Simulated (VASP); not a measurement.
# K3SeF (antiperovskite type (invented)) in VASP: a series of runs, part 2 of 2

VASP 6.6.1. The steps go on from the part before.

**3. Single point, PBE (strain zz of -0.005)**

The input, INCAR:

```
  PREC = Accurate
  ENCUT = 520
  EDIFF = 1E-6
  ISMEAR = 0
  SIGMA = 0.01
  LREAL = F
  LASPH = T
  NELM = 60
  ALGO = Normal
  ISIF = 2
  LWAVE = F
  LCHARG = F
  GGA = PE
  NBANDS = 28
```

The input, KPOINTS:

```
regular mesh
0
Gamma
  4 4 4
```

The input, POSCAR:

```
K3SeF
1.0
    6.1749078393      0.0000000000      0.0000000000
    0.0000000000      6.1749078393      0.0000000000
    0.0000000000      0.0000000000      6.1440333001
F Se K
1 1 3
Direct
    0.0000000000      0.0000000000      0.0000000000
    0.5000000000      0.5000000000      0.5000000000
    0.5000000000      0.5000000000      0.0000000000
    0.5000000000      0.0000000000      0.5000000000
    0.0000000000      0.5000000000      0.5000000000
```

Potentials or basis: VASP PAW PBE potentials, release 64 (F, Se, K_sv).

The run is started by

```
cat potpaw_PBE.64/F/POTCAR potpaw_PBE.64/Se/POTCAR potpaw_PBE.64/K_sv/POTCAR > POTCAR
mpirun -np 1 vasp_std > vasp.out
```

OUTCAR:

```text
PREC = Accurate
   ENCUT = 520
   EDIFF = 1E-6
   ISMEAR = 0
   LREAL = F
   LASPH = T
   NELM = 60
   ISIF = 2
   GGA = PE

 ion  position               nearest neighbor table
   1  0.000  0.000  0.000-
   2  0.500  0.500  0.500-   3 3.07   3 3.07   5 3.09   4 3.09   4 3.09   5 3.09
   3  0.500  0.500  0.000-   2 3.07   2 3.07
   4  0.500  0.000  0.500-   2 3.09   2 3.09
   5  0.000  0.500  0.500-   2 3.09   2 3.09

  LATTYP: Found a simple tetragonal cell.
 ALAT       =     6.1749078393
 C/A-ratio  =     0.9950000000

  Lattice vectors:

 A1 = (   6.1749078393,   0.0000000000,   0.0000000000)
 A2 = (   0.0000000000,   6.1749078393,   0.0000000000)
 A3 = (   0.0000000000,   0.0000000000,   6.1440333001)

Analysis of symmetry for initial positions (statically):
=====================================================================
 Subroutine PRICEL returns:
 Original cell was already a primitive cell.

 Routine SETGRP: Setting up the symmetry group for a
 simple tetragonal supercell.

 Subroutine GETGRP returns: Found 16 space group operations
 (whereof 16 operations were pure point group operations)
 out of a pool of 16 trial point group operations.

The static configuration has the point symmetry D_4h.

Analysis of symmetry for dynamics (positions and initial velocities):
=====================================================================
 Subroutine PRICEL returns:
 Original cell was already a primitive cell.

 Routine SETGRP: Setting up the symmetry group for a
 simple tetragonal supercell.

 Subroutine GETGRP returns: Found 16 space group operations
 (whereof 16 operations were pure point group operations)
 out of a pool of 16 trial point group operations.

The dynamic configuration has the point symmetry D_4h.

 Subroutine INISYM returns: Found 16 space group operations
 (whereof 16 operations are pure point group operations),
 and found     1 'primitive' translations

----------------------------------------------------------------------------------------

                                     Primitive cell

  volume of cell :     234.2688

  direct lattice vectors                    reciprocal lattice vectors
     6.174907839  0.000000000  0.000000000     0.161945737  0.000000000  0.000000000
     0.000000000  6.174907839  0.000000000     0.000000000  0.161945737  0.000000000
     0.000000000  0.000000000  6.144033300     0.000000000  0.000000000  0.162759535

  length of vectors
     6.174907839  6.174907839  6.144033300     0.161945737  0.161945737  0.162759535

  position of ions in fractional coordinates (direct lattice)
     0.000000000  0.000000000  0.000000000
     0.500000000  0.500000000  0.500000000
     0.500000000  0.500000000  0.000000000
     0.500000000  0.000000000  0.500000000
     0.000000000  0.500000000  0.500000000

  ion indices of the primitive-cell ions
   primitive index   ion index
                 1           1
                 2           2
                 3           3
                 4           4
                 5           5

----------------------------------------------------------------------------------------

 KPOINTS: regular mesh

Automatic generation of k-mesh.
 Grid dimensions read from file:
 generate k-points for:    4    4    4

 Generating k-lattice:

  Cartesian coordinates                     Fractional coordinates (reciprocal lattice)
     0.040486434  0.000000000  0.000000000     0.250000000  0.000000000  0.000000000
     0.000000000  0.040486434  0.000000000     0.000000000  0.250000000  0.000000000
     0.000000000  0.000000000  0.040689884     0.000000000  0.000000000  0.250000000

  Length of vectors
     0.040486434  0.040486434  0.040689884

  Shift w.r.t. Gamma in fractional coordinates (k-lattice)
     0.000000000  0.000000000  0.000000000

 Subroutine IBZKPT returns following result:
 ===========================================

 Found     18 irreducible k-points:

 Following reciprocal coordinates:
            Coordinates               Weight
  0.000000  0.000000  0.000000      1.000000
  0.250000  0.000000  0.000000      4.000000
  0.500000  0.000000  0.000000      2.000000
  0.250000  0.250000  0.000000      4.000000
  0.500000  0.250000  0.000000      4.000000
  0.500000  0.500000  0.000000      1.000000
[... 10 lines left out ...]
  0.500000  0.250000  0.500000      4.000000
  0.500000  0.500000  0.500000      1.000000
   k-points           NKPTS =     18   k-points in BZ     NKDIM =     18   number of bands    NBANDS=     28
   number of dos      NEDOS =    301   number of ions     NIONS =      5
   total plane-waves  NPLWV = 110592
   dimension x,y,z NGX =    48 NGY =   48 NGZ =   48
   dimension x,y,z NGXF=    96 NGYF=   96 NGZF=   96
   ions per type =               1   1   3
   NGX,Y,Z   is equivalent  to a cutoff of  12.92, 12.92, 12.99 a.u.
   NGXF,Y,Z  is equivalent  to a cutoff of  25.85, 25.85, 25.98 a.u.
 SYSTEM =  unknown system
   PREC   = accura    normal or accurate (medium, high low for compatibility)
   ISTART =      0    job   : 0-new  1-cont  2-samecut
   ICHARG =      2    charge: 1-file 2-atom 10-const
   ISPIN  =      1    spin polarized calculation?
   LNONCOLLINEAR =      F non collinear calculations
   LSORBIT =      F    spin-orbit coupling
   LASPH  =      T    aspherical Exc in radial PAW
   ENCUT  =  520.0 eV  38.22 Ry    6.18 a.u.  11.48 11.48 11.42*2*pi/ulx,y,z
   NELM   =     60;   NELMIN=  2; NELMDL= -5     # of ELM steps
   EDIFF  = 0.1E-05   stopping-criterion for ELM
   LREAL  =      F    real-space projection
   EDIFFG = 0.1E-04   stopping-criterion for IOM
   NSW    =      0    number of steps for IOM
   IBRION =     -1    ionic relax: 0-MD 1-quasi-New 2-CG
   NFREE  =      0    steps in history (QN), initial steepest desc. (CG)
   ISIF   =      2    stress and relaxation
   ISYM   =      2    0-nonsym 1-usesym 2-fastsym
   POTIM  = 0.5000    time-step for ionic-motion
   TEBEG  =    0.0;   TEEND  =   0.0 temperature during run
   PSTRESS=    0.0 pullay stress
   NELECT =      40.0000    total number of electrons
   NUPDOWN=      -1.0000    fix difference up-down
   EMIN   =  10.00;   EMAX   =-10.00  energy-range for DOS
   EFERMI =   0.00;   METHOD = LEGACY
   ISMEAR =     0;   SIGMA  =   0.01  broadening in eV -4-tet -1-fermi 0-gaus
   EFERMI_NEDOS =   21; number of points for ismear=-14 and -15
   IALGO  =     38    algorithm
   IMIX   =      4    mixing-type and parameters
     AMIX     =   0.40;   BMIX     =  1.00
     AMIX_MAG =   1.60;   BMIX_MAG =  1.00
  volume/ion in A,a.u.               =      46.85       316.18
  Fermi-wavevector in a.u.,A,eV,Ry     =   0.908218  1.716283 11.222895  0.824859
  Thomas-Fermi vector in A             =   2.032118
   LORBIT       =      0    0 simple, 1 ext, 2 COOP (PROOUT), +10 PAW based schemes
   GGA     = PE    functional components
   LHFCALC =     F    Hartree Fock is set to
   AEXX    =    0.0000 exact exchange contribution
   IVDW    =     0    specifies the selected vdW correction
   LEPSILON=     F    determine dielectric tensor
   LRPA    =     F    only Hartree local field effects (RPA)
 non-spin polarized calculation
 Gauss-broadening in eV      SIGMA  =   0.01
  energy-cutoff  :      520.00
  volume of cell :      234.27
 maximum number of plane-waves:      6366
 NGX is ok and might be reduce to    48
   NGX = 23   NGY = 23   NGZ = 23

 number of electron      40.0000022 magnetization

 Free energy of the ion-electron system (eV)
  ---------------------------------------------------
  ext. energy  EPLUGINS =         0.00000000
  ---------------------------------------------------
  free energy    TOTEN  =       -14.95146780 eV

  energy without entropy =      -14.95146780  energy(sigma->0) =      -14.95146780

 E-fermi :  -1.6977     XC(G=0):  -5.7637

 val. band max:       -1.8020466480   @ k =   0.0000   0.0000   0.0000
 cond. band min:       0.0887118200   @ k =   0.0000   0.0000   0.0000
 fundamental gap:      1.8907584680
 Fermi energy:        -1.6976759766

 k-point     1 :       0.0000    0.0000    0.0000
  band No.  band energies     occupation
      1     -31.6374      2.00000
      2     -31.6283      2.00000
      3     -31.6085      2.00000
      4     -20.5456      2.00000
      5     -15.2144      2.00000
      6     -15.2084      2.00000
[... 547 lines left out ...]
     27       3.3628      0.00000
     28       4.8754      0.00000

------------------------ aborting loop because EDIFF is reached ----------------------------------------

  FORCE on cell =-STRESS in cart. coord.  units (eV):
  Direction    XX          YY          ZZ          XY          YZ          ZX
  --------------------------------------------------------------------------------------
  -------------------------------------------------------------------------------------
  Total       -0.0046697     -0.0046697      0.2113441      0.0000000      0.0000000      0.0000000
  in kB       -0.0319362     -0.0319362      1.4453938      0.0000000      0.0000000      0.0000000
  external PRESSURE =       0.4605072 kB  Pullay stress =       0.0000000 kB

 VOLUME and BASIS-vectors are now :
 -----------------------------------------------------------------------------
  energy-cutoff  :      520.00
  volume of cell :      234.27
      direct lattice vectors                 reciprocal lattice vectors
     6.174907839  0.000000000  0.000000000     0.161945737  0.000000000  0.000000000
     0.000000000  6.174907839  0.000000000     0.000000000  0.161945737  0.000000000
     0.000000000  0.000000000  6.144033300     0.000000000  0.000000000  0.162759535

 POSITION                                       TOTAL-FORCE (eV/Angst)
 -----------------------------------------------------------------------------------
      0.00000      0.00000      0.00000         0.000000      0.000000      0.000000
      3.08745      3.08745      3.07202         0.000000      0.000000      0.000000
      3.08745      3.08745      0.00000         0.000000      0.000000      0.000000
      3.08745      0.00000      3.07202         0.000000      0.000000      0.000000
      0.00000      3.08745      3.07202         0.000000      0.000000      0.000000
 -----------------------------------------------------------------------------------
    total drift:                                0.000000      0.000000     -0.000000

  FREE ENERGIE OF THE ION-ELECTRON SYSTEM (eV)
  ---------------------------------------------------
  free  energy   TOTEN  =       -14.9514678030 eV

  energy  without entropy=      -14.9514678030  energy(sigma->0) =      -14.95146780
```

It took 63 s on 1 thread of Intel Xeon 6975P-C (Granite Rapids), shared host; peak memory 0.37 GiB.

Results:

| Quantity | Value |
| --- | --- |
| Free energy | -14.9515 eV |
| Pressure | 0.0 GPa |
| Band gap on the k mesh | 1.89 eV |

Stress tensor (GPa, compression positive):
```
0.00 0.00 0.00
0.00 0.00 0.00
0.00 0.00 0.14
```

Caveat: the cell differs from its parent crystal (strain zz of -0.005). A k mesh can miss the band edges.

**4. Single point, PBE**

The input, INCAR:

```
SYSTEM = K3SeF
ALGO = Normal
EDIFF = 1E-7
ENCUT = 520
GGA = PE
ISIF = 2
ISMEAR = 0
LASPH = .True.
LCHARG = .False.
LREAL = .False.
LWAVE = .False.
NBANDS = 28
NELM = 60
PREC = Accurate
SIGMA = 0.01
```

The input, KPOINTS:

```
k-points
0
Gamma
  6 6 6
  0 0 0
```

POSCAR: that of step 3 with these lines changed.

```diff
@@ -4,3 +4,3 @@
     0.0000000000      6.1749078393      0.0000000000
-    0.0000000000      0.0000000000      6.1440333001
+    0.0000000000      0.0000000000      6.1749078393
 F Se K
```

Potentials or basis: VASP PAW PBE potentials, release 64 (F, Se, K_sv).

The run is started by

```
cat potpaw_PBE.64/F/POTCAR potpaw_PBE.64/Se/POTCAR potpaw_PBE.64/K_sv/POTCAR > POTCAR
mpirun -np 1 vasp_std > vasp.out
```

OUTCAR:

```text
SYSTEM = K3SeF
   EDIFF = 1E-7
   ENCUT = 520
   GGA = PE
   ISIF = 2
   ISMEAR = 0
   LASPH = .True.
   LREAL = .False.
   NELM = 60
   PREC = Accurate

 ion  position               nearest neighbor table
   1  0.000  0.000  0.000-
   2  0.500  0.500  0.500-   3 3.09   4 3.09   5 3.09   3 3.09   4 3.09   5 3.09
   3  0.500  0.500  0.000-   2 3.09   2 3.09
   4  0.500  0.000  0.500-   2 3.09   2 3.09
   5  0.000  0.500  0.500-   2 3.09   2 3.09

  LATTYP: Found a simple cubic cell.
 ALAT       =     6.1749078393

  Lattice vectors:

 A1 = (   6.1749078393,   0.0000000000,   0.0000000000)
 A2 = (   0.0000000000,   6.1749078393,   0.0000000000)
 A3 = (   0.0000000000,   0.0000000000,   6.1749078393)

Analysis of symmetry for initial positions (statically):
=====================================================================
 Subroutine PRICEL returns:
 Original cell was already a primitive cell.

 Routine SETGRP: Setting up the symmetry group for a
 simple cubic supercell.

 Subroutine GETGRP returns: Found 48 space group operations
 (whereof 48 operations were pure point group operations)
 out of a pool of 48 trial point group operations.

The static configuration has the point symmetry O_h .

Analysis of symmetry for dynamics (positions and initial velocities):
=====================================================================
 Subroutine PRICEL returns:
 Original cell was already a primitive cell.

 Routine SETGRP: Setting up the symmetry group for a
 simple cubic supercell.

 Subroutine GETGRP returns: Found 48 space group operations
 (whereof 48 operations were pure point group operations)
[... 116 lines left out ...]
   EMIN   =  10.00;   EMAX   =-10.00  energy-range for DOS
   EFERMI =   0.00;   METHOD = LEGACY
   ISMEAR =     0;   SIGMA  =   0.01  broadening in eV -4-tet -1-fermi 0-gaus
   EFERMI_NEDOS =   21; number of points for ismear=-14 and -15
   IALGO  =     38    algorithm
   IMIX   =      4    mixing-type and parameters
     AMIX     =   0.40;   BMIX     =  1.00
     AMIX_MAG =   1.60;   BMIX_MAG =  1.00
  volume/ion in A,a.u.               =      47.09       317.77
  Fermi-wavevector in a.u.,A,eV,Ry     =   0.906702  1.713417 11.185454  0.822108
  Thomas-Fermi vector in A             =   2.030421
   LORBIT       =      0    0 simple, 1 ext, 2 COOP (PROOUT), +10 PAW based schemes
   GGA     = PE    functional components
   LHFCALC =     F    Hartree Fock is set to
   AEXX    =    0.0000 exact exchange contribution
   IVDW    =     0    specifies the selected vdW correction
   LEPSILON=     F    determine dielectric tensor
   LRPA    =     F    only Hartree local field effects (RPA)
 non-spin polarized calculation
 Gauss-broadening in eV      SIGMA  =   0.01
  energy-cutoff  :      520.00
  volume of cell :      235.45
 maximum number of plane-waves:      6382
 NGX is ok and might be reduce to    48
   NGX = 23   NGY = 23   NGZ = 23

 number of electron      40.0000021 magnetization

 Free energy of the ion-electron system (eV)
  ---------------------------------------------------
  ext. energy  EPLUGINS =         0.00000000
  ---------------------------------------------------
  free energy    TOTEN  =       -14.95286506 eV

  energy without entropy =      -14.95286506  energy(sigma->0) =      -14.95286506

 E-fermi :  -1.7697     XC(G=0):  -5.7487

 val. band max:       -1.8264864825   @ k =   0.0000   0.0000   0.0000
 cond. band min:       0.0747988763   @ k =   0.0000   0.0000   0.0000
 fundamental gap:      1.9012853588
 Fermi energy:        -1.7697485753

 k-point     1 :       0.0000    0.0000    0.0000
  band No.  band energies     occupation
      1     -31.6533      2.00000
      2     -31.6415      2.00000
      3     -31.6415      2.00000
      4     -20.5473      2.00000
      5     -15.2283      2.00000
      6     -15.2283      2.00000
[... 609 lines left out ...]
     27       3.3331      0.00000
     28       4.8500      0.00000

------------------------ aborting loop because EDIFF is reached ----------------------------------------

  FORCE on cell =-STRESS in cart. coord.  units (eV):
  Direction    XX          YY          ZZ          XY          YZ          ZX
  --------------------------------------------------------------------------------------
  -------------------------------------------------------------------------------------
  Total       -0.0093368     -0.0093368     -0.0093368     -0.0000000     -0.0000000      0.0000000
  in kB       -0.0635353     -0.0635353     -0.0635353     -0.0000000     -0.0000000      0.0000000
  external PRESSURE =      -0.0635353 kB  Pullay stress =       0.0000000 kB

 VOLUME and BASIS-vectors are now :
 -----------------------------------------------------------------------------
  energy-cutoff  :      520.00
  volume of cell :      235.45
      direct lattice vectors                 reciprocal lattice vectors
     6.174907839  0.000000000  0.000000000     0.161945737  0.000000000  0.000000000
     0.000000000  6.174907839  0.000000000     0.000000000  0.161945737  0.000000000
     0.000000000  0.000000000  6.174907839     0.000000000  0.000000000  0.161945737

 POSITION                                       TOTAL-FORCE (eV/Angst)
 -----------------------------------------------------------------------------------
      0.00000      0.00000      0.00000         0.000000      0.000000      0.000000
      3.08745      3.08745      3.08745         0.000000      0.000000      0.000000
      3.08745      3.08745      0.00000         0.000000      0.000000      0.000000
      3.08745      0.00000      3.08745         0.000000      0.000000      0.000000
      0.00000      3.08745      3.08745         0.000000      0.000000      0.000000
 -----------------------------------------------------------------------------------
    total drift:                                0.000000      0.000000     -0.000000

  FREE ENERGIE OF THE ION-ELECTRON SYSTEM (eV)
  ---------------------------------------------------
  free  energy   TOTEN  =       -14.9528650591 eV

  energy  without entropy=      -14.9528650591  energy(sigma->0) =      -14.95286506
```

Run time: 72 s. Hardware: 1 thread of Intel Xeon 6975P-C (Granite Rapids), shared host; peak memory 0.38 GiB.

What came out:

```yaml
Free_energy: -14.9529 eV
Pressure: 0.0 GPa
Band_gap_on_the_k_mesh: 1.90 eV
```

**5. Overview**

| cell | k mesh | gap on the mesh (eV) | pressure (GPa) |
| --- | --- | --- | --- |
| a = 6.175 Å, angles 90.6°, 5 atoms | 4 × 4 × 4 | 1.89 | 0.0 |
| a = 6.175, b = 6.175, c = 6.144 Å, 5 atoms | 4 × 4 × 4 | 1.89 | 0.0 |
| a = 6.175 Å, 5 atoms | 6 × 6 × 6 | 1.90 | 0.0 |

Alike in all rows: task single point; level PBE; potentials or basis VASP PAW PBE potentials, release 64 (F, Se, K_sv); no spin polarisation; cutoff (eV) 520; smearing gaussian 0.01 eV.

Absolute energies hang on the potentials; compare differences alone.
